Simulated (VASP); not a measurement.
Level of theory: PBE GGA + U (Dudarev), VASP's PBE PAW potentials (set 64) (plane waves; VASP 6.6.1).

The input files of a VASP run:

### POSCAR
```
TiAl
1
    2.8725310000     0.0000000000     0.0000000000
    0.0000000000     2.8241150000     0.0000000000
    0.0000000000     0.0000000000     4.0770390000
Ti Al
1 1
Direct
  0.0000000000   0.0000000000   0.0000000000
  0.5149240000   0.5000000000   0.5000000000
```

### INCAR
```
SYSTEM = TiAl
PREC = Accurate
ENCUT = 400
EDIFF = 1E-6
NELM = 100
ALGO = Normal
LREAL = .FALSE.
LASPH = .TRUE.
ISMEAR = 1
SIGMA = 0.1
GGA = PE
LMAXMIX = 4
LWAVE = .FALSE.
LCHARG = .FALSE.
ISIF = 2
LDAU = .TRUE.
LDAUTYPE = 2
LDAUL = 2 -1
LDAUU = 6.0 0
LDAUJ = 0 0
LDAUPRINT = 1
LORBIT = 10
```

File KPOINTS:
```
Automatic mesh
0
Gamma
11 12 8
0 0 0
```

POTCAR, in this order: Ti_sv Al (PBE.64 set). Program: vasp_std.

What VASP printed:

File OUTCAR:
```
 ion  position               nearest neighbor table
   1  0.000  0.000  0.000-   2 2.84   2 2.84   2 2.84   2 2.84   2 2.89   2 2.89   2 2.89   2 2.89
  LATTYP: Found a simple orthorhombic cell.
 ALAT       =     2.8241150000
 B/A-ratio  =     1.0171437778
 C/A-ratio  =     1.4436519051
 Subroutine PRICEL returns:
 Original cell was already a primitive cell.
 Subroutine GETGRP returns: Found  4 space group operations
The static configuration has the point symmetry C_2v.
The dynamic configuration has the point symmetry C_2v.
 Subroutine INISYM returns: Found  4 space group operations
 Subroutine IBZKPT returns following result:
 Found    210 irreducible k-points:

 Following reciprocal coordinates:
            Coordinates               Weight
  0.000000  0.000000  0.000000      1.000000
  0.090909  0.000000  0.000000      2.000000
  0.181818  0.000000  0.000000      2.000000
  0.272727  0.000000  0.000000      2.000000
  0.363636  0.000000  0.000000      2.000000
  0.454545  0.000000  0.000000      2.000000
  0.000000  0.083333  0.000000      2.000000
  0.090909  0.083333  0.000000      4.000000
  0.181818  0.083333  0.000000      4.000000
  0.272727  0.083333  0.000000      4.000000
  0.363636  0.083333  0.000000      4.000000
  0.454545  0.083333  0.000000      4.000000
  0.000000  0.166667  0.000000      2.000000
  0.090909  0.166667  0.000000      4.000000
  0.181818  0.166667  0.000000      4.000000
  0.272727  0.166667  0.000000      4.000000
  0.363636  0.166667  0.000000      4.000000
  0.454545  0.166667  0.000000      4.000000
  0.000000  0.250000  0.000000      2.000000
  0.090909  0.250000  0.000000      4.000000
  0.181818  0.250000  0.000000      4.000000
  0.272727  0.250000  0.000000      4.000000
  0.363636  0.250000  0.000000      4.000000
...
```

OSZICAR:
```
       N       E                     dE             d eps       ncg     rms          rms(c)
DAV:   1     0.793533643970E+02    0.79353E+02   -0.65406E+03  4629   0.115E+03
DAV:   2    -0.554860538266E+01   -0.84902E+02   -0.82736E+02  4700   0.300E+02
DAV:   3    -0.104488293437E+02   -0.49002E+01   -0.46685E+01  7141   0.717E+01
DAV:   4    -0.106118055822E+02   -0.16298E+00   -0.16115E+00  5886   0.113E+01
DAV:   5    -0.106191265791E+02   -0.73210E-02   -0.73149E-02  6735   0.216E+00    0.102E+01
DAV:   6    -0.800846456531E+01    0.26107E+01   -0.18499E+01  5936   0.478E+01    0.376E+00
DAV:   7    -0.798233517832E+01    0.26129E-01   -0.13518E+00  5522   0.119E+01    0.208E+00
DAV:   8    -0.805265173544E+01   -0.70317E-01   -0.41076E-01  5587   0.532E+00    0.531E-01
DAV:   9    -0.804809385756E+01    0.45579E-02   -0.26233E-02  5314   0.139E+00    0.312E-01
DAV:  10    -0.805586797397E+01   -0.77741E-02   -0.12161E-02  5924   0.866E-01    0.122E-01
DAV:  11    -0.805639490170E+01   -0.52693E-03   -0.16384E-03  5599   0.324E-01    0.748E-02
DAV:  12    -0.805694674928E+01   -0.55185E-03   -0.17770E-03  5460   0.321E-01    0.219E-02
DAV:  13    -0.805697614977E+01   -0.29400E-04   -0.12817E-04  5452   0.105E-01    0.125E-02
DAV:  14    -0.805698697545E+01   -0.10826E-04   -0.33035E-05  5585   0.450E-02    0.602E-03
DAV:  15    -0.805699132136E+01   -0.43459E-05   -0.13177E-05  5465   0.290E-02    0.379E-03
DAV:  16    -0.805699126081E+01    0.60554E-07   -0.13940E-06  4535   0.912E-03
   1 F= -.80569913E+01 E0= -.80571121E+01  d E =0.362665E-03
```

**OUTCAR**
```
------------------------ aborting loop because EDIFF is reached ----------------------------------------
  FORCE on cell =-STRESS in cart. coord.  units (eV):
  Direction    XX          YY          ZZ          XY          YZ          ZX
  --------------------------------------------------------------------------------------
  Total        0.6288514      1.0519480      1.5601807      0.0000000      0.0000000      0.0000000
  in kB       30.4625790     50.9580624     75.5776726      0.0000000      0.0000000      0.0000000
  external PRESSURE =      52.3327713 kB  Pullay stress =       0.0000000 kB
  volume of cell :       33.07
      direct lattice vectors                 reciprocal lattice vectors
     2.872531000  0.000000000  0.000000000     0.348125051  0.000000000  0.000000000
     0.000000000  2.824115000  0.000000000     0.000000000  0.354093229  0.000000000
     0.000000000  0.000000000  4.077039000     0.000000000  0.000000000  0.245276045
 POSITION                                       TOTAL-FORCE (eV/Angst)
 -----------------------------------------------------------------------------------
      0.00000      0.00000      0.00000         0.210948      0.000000      0.000000
      1.47914      1.41206      2.03852        -0.210948      0.000000      0.000000
 -----------------------------------------------------------------------------------
    total drift:                                0.000035      0.000000      0.000000
  FREE ENERGIE OF THE ION-ELECTRON SYSTEM (eV)
  ---------------------------------------------------
  free  energy   TOTEN  =        -8.0569912608 eV

  energy  without entropy=       -8.0573539254  energy(sigma->0) =       -8.05711215

 total charge

# of ion       s       p       d       tot
------------------------------------------
    1        2.217   6.150   1.728  10.096
    2        0.412   0.426   0.000   0.838
--------------------------------------------------
tot          2.630   6.576   1.728  10.934
```
(Selected blocks of OUTCAR.)

The compound is TiAl in the L1_0 structure. The cell was not relaxed at this level and is strained, so that a and b differ (they are equal in tetragonal L1_0), and atoms are displaced from their ideal sites. The U of 6 eV on Ti's d states is a trial setting, not a suitable choice for this metallic alloy. The run is one of a series of settings (LDAU = .TRUE., LDAUJ = 0 0, LDAUL = 2 -1, LDAUTYPE = 2, LDAUU = 6.0 0 against the base run), some of them coarse on purpose. The electron count is odd and the run is not spin-polarised, which forces a metal.
